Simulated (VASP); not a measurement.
The input files of a VASP run:

KPOINTS:
```
Automatic mesh
0
Gamma
6 6 6
0 0 0
```

### POSCAR
```
Cu3Au
1
    3.8250000000     0.0000000000     0.0000000000
    0.0000000000     3.8250000000     0.0000000000
    0.0000000000     0.0000000000     3.8250000000
Cu Au
3 1
Direct
  0.0000000000   0.5000000000   0.5000000000
  0.5000000000   0.0000000000   0.5000000000
  0.5000000000   0.5000000000   0.0000000000
  0.0000000000   0.0000000000   0.0000000000
```

INCAR:
```
SYSTEM = Cu3Au
PREC = Accurate
ENCUT = 400
EDIFF = 1E-6
NELM = 100
ALGO = Normal
LREAL = .FALSE.
LASPH = .TRUE.
ISMEAR = 1
SIGMA = 0.1
GGA = PE
LMAXMIX = 6
LWAVE = .FALSE.
LCHARG = .FALSE.
ISIF = 2
LSORBIT = .TRUE.
MAGMOM = 0 0 0 0 0 0 0 0 0 0 0 0
GGA_COMPAT = .FALSE.
```

POTCAR, in this order: Cu Au (PBE.64 set). Program: vasp_std.

The run wrote:

### standard output
```
 POSCAR found type information on POSCAR CuAu
 POSCAR found :  2 types and       4 ions
 Reading from existing POTCAR

 -----------------------------------------------------------------------------
|                                                                             |
|     EEEEEEE  RRRRRR   RRRRRR   OOOOOOO  RRRRRR      ###     ###     ###     |
|     E        R     R  R     R  O     O  R     R     ###     ###     ###     |
|     E        R     R  R     R  O     O  R     R     ###     ###     ###     |
|     EEEEE    RRRRRR   RRRRRR   O     O  RRRRRR       #       #       #      |
|     E        R   R    R   R    O     O  R   R                               |
|     E        R    R   R    R   O     O  R    R      ###     ###     ###     |
|     EEEEEEE  R     R  R     R  OOOOOOO  R     R     ###     ###     ###     |
|                                                                             |
|     ERROR: Noncollinear calculations require that VASP is compiled          |
|     without the flag -DNGXhalf and-DNGZhalf.                                |
|     You probably tried to run a noncollinear calculation                    |
|     (LNONCOLLINEAR=T) with the executable vasp_std. Use vasp_ncl            |
|     instead!                                                                |
|                                                                             |
|       ---->  I REFUSE TO CONTINUE WITH THIS SICK JOB ... BYE!!! <----       |
|                                                                             |
 -----------------------------------------------------------------------------
```

From input and log, find the fault in this run and mend it.

The cause: LSORBIT needs the non-collinear program vasp_ncl. VASP stops with an error: ERROR: Noncollinear calculations require that VASP is compiled without the flag -DNGXhalf and-DNGZhalf. You probably tried to run a noncollinear calculation (LNONCOLLINEAR=T) with the executable vasp_std. Use vasp_ncl instead! ----> I REFUSE TO CONTINUE WITH THIS SICK JOB ... BYE!!! <---- To mend it, run vasp_ncl.

The mended run (PBE GGA with spin-orbit coupling, plane waves, VASP's PBE PAW potentials (set 64)) converges, and its OSZICAR ends with
```
   1 F= -.14880422E+02 E0= -.14880889E+02  d E =0.140214E-02  mag=     0.0000     0.0000     0.0000
```

The compound is Cu3Au in the L1_2 structure. The cell was not relaxed at this level.
